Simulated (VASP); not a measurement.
Consider the following.

```xyz
2
Lattice="0.0000 2.2092 2.1430 2.1430 0.0000 2.1430 2.1430 2.2092 0.0000" Properties=species:S:1:pos:R:3 pbc="T T T"
Nb     0.0000     0.0000     0.0000
N      2.1430     2.2092     2.1430
```

Level of theory: PBE GGA, VASP's PBE PAW potentials (set 64) (plane waves; VASP). Settings: 600 eV cut-off, 14×14×14 Γ-centred mesh, first-order Methfessel-Paxton smearing of 0.10 eV, potentials Nb_sv N.

Problem. Give the stress tensor in GPa (positive for a compressed cell).

Solution. 
```
28.52   0.00   0.00
 0.00   9.41   0.00
 0.00   0.00  28.52
```
The pressure is its mean diagonal, 22.15 GPa.

The compound is NbN in the rock salt structure, the cubic δ form, which competes with hexagonal ones. This cell was strained or had an atom moved on purpose. VASP warned that the highest band is occupied, so more bands are needed.
